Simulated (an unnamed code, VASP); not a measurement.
# Cross-check of SnO2 between VASP and the unnamed code, part 3 of 3

One calculation is typed for both programs; each brings its own data sets. How far apart do they land? The cell is taken from a series of runs on this material, whose earlier steps may have relaxed, scaled, displaced or heated it; both programs get it as it stands.

VASP 6.6.1 and the unnamed code.

So far: Starting point; the unnamed code: zone-centre phonons, PBE, pair 1; VASP: zone-centre phonons, PBE, pair 1; Side by side; the unnamed code: zone-centre phonons, PBE, pair 2; VASP: zone-centre phonons, PBE, pair 2.

## (8) VASP: zone-centre phonons, PBE, pair 3

Level of this step: PBE; plane waves and PAW (Sn_d, O) (VASP).

Second derivatives magnify differences that forces hide, and they need a tight electronic threshold.

INCAR

```
SYSTEM = SnO2
PREC = Accurate
ENCUT = 600
EDIFF = 1E-08
NELM = 120
ISMEAR = 0
SIGMA = 0.01
LREAL = .FALSE.
ALGO = Normal
GGA = PE
NBANDS = 19
LORBIT = 11
LWAVE = .FALSE.
LCHARG = .FALSE.
ISIF = 2
IBRION = 8
LASPH = .TRUE.
GGA_COMPAT = .FALSE.
EFERMI = MIDGAP
NELMDL = -8
KPAR = 2
```

POSCAR

```
SnO2
1.0
    3.3240953216      0.0000000000      0.0000000000
   -1.6620476608      2.8787509931      0.0000000000
    0.0000000000      0.0000000000     28.3080000000
Sn O
1 2
Direct
    0.0000000000      0.0000000000      0.3532570298
    0.3333333333      0.6666666667      0.3874750223
    0.6666666667      0.3333333333      0.3190390373
```

KPOINTS

```
Automatic mesh
0
Gamma
9 9 1
0 0 0
```

PAW data sets: Sn_d and O (PBE family, release 64).

Started as:

```bash
$ mpirun -np 2 vasp_std
```

Numbers of over 12 decimals in the logs are rounded to 6 here.

The log of the run:

```text
[... set-up lines as in an earlier step ...]
 entering main loop
       N       E                     dE             d eps       ncg     rms          rms(c)
DAV:   1     0.246331119123E+03    0.24633E+03   -0.12089E+04   520   0.121E+03
DAV:   2     0.210185043405E+02   -0.22531E+03   -0.21656E+03   609   0.271E+02
DAV:   3    -0.201293096463E+02   -0.41148E+02   -0.41030E+02   576   0.135E+02
DAV:   4    -0.211831350666E+02   -0.10538E+01   -0.10530E+01   602   0.263E+01
[...]
DAV:  25    -0.181197455547E+02   -0.27400E-06   -0.31731E-09   464   0.323E-04    0.405E-05
DAV:  26    -0.181197455651E+02   -0.10388E-07    0.29937E-12   564   0.960E-05    0.921E-06
DAV:  27    -0.181197455749E+02   -0.98557E-08    0.80691E-11   388   0.601E-05
   1 F= -.18119746E+02 E0= -.18119746E+02  d E =0.000000E+00
 Linear response reoptimize wavefunctions to high precision
DAV:   1    -0.181197455798E+02   -0.48731E-08    0.12019E-10   464   0.444E-05
DAV:   2    -0.181197455797E+02    0.98225E-10    0.12910E-10   448   0.154E-05
 Linear response DOF=           4
 Linear response progress:
[...]
RMM:  12    -0.359388389464E+00   -0.35986E-07   -0.15754E-09  3322   0.529E-05    0.358E-06
RMM:  13    -0.359388371836E+00    0.17628E-07   -0.32397E-09  3358   0.307E-05    0.695E-07
RMM:  14    -0.359388379291E+00   -0.74553E-08   -0.36273E-09  3001   0.213E-05    0.285E-07
 first order change of Fermi-energy  -0.10954E-03
 force on displaced ion       2 direction 1 :  -8.198  -0.000   0.000
 Linear response progress:
  Degree of freedom:   4/  4
       N       E                     dE             d eps       ncg     rms          rms(c)
RMM:   1    -0.406887131784E+00   -0.40689E+00    0.20319E-01   941   0.395E+00
RMM:   2    -0.394516423872E+00    0.12371E-01   -0.13385E-02   811   0.968E-01    0.182E-01
RMM:   3    -0.395422924760E+00   -0.90650E-03   -0.20526E-03   882   0.310E-01    0.800E-02
RMM:   4    -0.396062293686E+00   -0.63937E-03   -0.29788E-04   869   0.123E-01    0.402E-02
[...]
RMM:  19    -0.396280542846E+00    0.13821E-07    0.80312E-08   938   0.632E-05    0.168E-06
RMM:  20    -0.396280515055E+00    0.27791E-07   -0.15698E-08   953   0.444E-05    0.126E-06
RMM:  21    -0.396280512872E+00    0.21829E-08    0.10024E-08   935   0.384E-05    0.529E-07
 first order change of Fermi-energy  -0.16175E+01
 force on displaced ion       2 direction 3 :   0.000  -0.000 -11.282
 Linear response finished
```

From OUTCAR (step 8):

```text
  Total       -2.4236039     -2.4236039      0.0033031      0.0000000      0.0000000      0.0000000
  in kB      -14.3345961    -14.3345961      0.0195362      0.0000000      0.0000000      0.0000000
  external PRESSURE =      -9.5498853 kB  Pullay stress =       0.0000000 kB

 POSITION                                       TOTAL-FORCE (eV/Angst)
 -----------------------------------------------------------------------------------
      0.00000      0.00000     10.00000         0.000000      0.000000     -0.000000
     -0.00000      1.91917     10.96864         0.000000      0.000000      0.044909
      1.66205      0.95958      9.03136        -0.000000      0.000000     -0.044909
 -----------------------------------------------------------------------------------
    total drift:                                0.000000      0.000000      0.000055

[... 2 further parts left out ...]
```

## (9) the unnamed code: zone-centre phonons, PBE, pair 3

The same cell, functional and mesh now go to the unnamed code, which takes its cutoff from its data sets.

The cell is taken from a series of runs on this material, whose earlier steps may have relaxed, scaled, displaced or heated it; both programs get it as it stands.

input.yaml

```yaml
crystal:
  lattice:
    - [3.3240953216, 0.0, 0.0]
    - [-1.6620476608, 2.8787509931, 0.0]
    - [0.0, 0.0, 28.308]
  atoms:
    - { symbol: Sn, position: [0.0, 0.0, 0.3532570298] }
    - { symbol: O, position: [0.3333333333, 0.6666666667, 0.3874750223] }
    - { symbol: O, position: [0.6666666667, 0.3333333333, 0.3190390373] }
  periodic: [true, true, false]
kpoints:
  mp_grid: { grid: [9, 9, 1] }
hamiltonian:
  xc: pbe
  pseudopotentials: { kind: paw, paw: { folder: soft_1 } }
scf:
  occupations: { method: fixed }
output:
  eigenvalues: true
phonons:
  method: dfpt
```

Started as:

```bash
$ dft run input.yaml --threads 4 --pin off --max-ram 16384MiB --backend cpu --events-out ev --progress --plain --runs-dir out
```

The log of the run:

```text
[...]
Crystal: 3 atoms, lattice volume = 270.886 Å³
Basis set: ecut = 420 eV, 5399 PW (Γ), exchange–correlation on 48×48×384 points (8 copies of the dense FFT grid, shifted against one another)
Bands: 17, of which v1, the nominal top of the filled ones, is band 13 counted from 1 (12 counted from 0)
Symmetry: 12 space group operations
[...]
k-point 2: bands = [... 9 lower, -10.2040, -9.2137, -8.5928, -8.1810, -4.2924, -1.6253, 0.2365, 0.7306]
  k-point 24: bands = [... 9 lower, -10.8408, -9.6106, -8.5103, -8.0403, -2.9654, -0.1788, 0.7021, 2.4010]
[...]
ASR residual: 3.888e-4 → 0.000e0 eV/Å²; symmetrization residual: 1.668e-5 eV/Å²
[...]
ASR residual per site (eV/Å²): 3.89e-4 7.13e-5 6.76e-5
  Γ frequencies (cm⁻¹): 0.00 0.00 0.00 345.87 345.87 422.11 422.11 446.97 484.44
[...]
[key lines of the parts left out:]
SCF converged after 10 iterations
Free energy (F): -7158.536349 eV
Fermi energy:    -8.040251 eV
```

It took 19 s on 4 threads of Arm Neoverse V2, shared host; peak memory 0.83 GiB.

## (10) Comparison

The two programs side by side:

```csv
quantity,unnamed code,VASP,difference
optical mode 1 to 2 (cm⁻¹),345.9,351.7,-1.67 %
optical mode 3 to 4 (cm⁻¹),422.1,425.7,-0.85 %
optical mode 5 (cm⁻¹),447.0,447.7,-0.16 %
optical mode 6 (cm⁻¹),484.4,482.0,+0.52 %
```

Modes are paired by rising frequency, not by their patterns, so a pair may set unlike modes beside each other; they are those without the splitting of longitudinal modes. Where the cell holds vacuum, a pressure given here is an average over it and none of the material.

## (11) Outcome

* r.m.s. difference of the optical zone-centre modes, each program's sorted by frequency (zone-centre phonons, PBE, pair 1): 3.7 cm⁻¹
* difference in optical mode 1 (zone-centre phonons, PBE, pair 1): -1.9 %
* r.m.s. difference of the optical zone-centre modes, each program's sorted by frequency (zone-centre phonons, PBE, pair 2): 3.9 cm⁻¹
* difference in optical mode 1 (zone-centre phonons, PBE, pair 2): -1.9 %
* r.m.s. difference of the optical zone-centre modes, each program's sorted by frequency (zone-centre phonons, PBE, pair 3): 4.1 cm⁻¹
* difference in optical mode 1 to 2 (zone-centre phonons, PBE, pair 3): -1.7 %

**Reading.** The r.m.s. difference of the optical zone-centre modes, each program's sorted by frequency is 3.7 cm⁻¹ (zone-centre phonons, PBE, pair 1). Among the rows given in per cent, the largest difference of the zone-centre phonons, PBE, pair 1 pair is in optical mode 1, -1.9 %. Among the rows given in per cent, the largest difference of the zone-centre phonons, PBE, pair 2 pair is in optical mode 1, -1.9 %. Among the rows given in per cent, the largest difference of the zone-centre phonons, PBE, pair 3 pair is in optical mode 1 to 2, -1.7 %. 1 further pair of this series is not shown here. How closely two codes agree says nothing of how well the functional describes the real material.

[Lines on the potential files, build, host, timing and source positions are cut from VASP's logs without a mark.]

[Logs are printed without paths, hosts, clocks, repeated set-up lines and the standing remarks that a program may print on its own settings, such as how far it seeks lower states.]

[Hosts, paths, dates, database ids (printed as entryN), source tags and the programs' standing remarks are cut or masked in the printed files.]

[VASP runs that did not converge can be left out without a line of their own.]
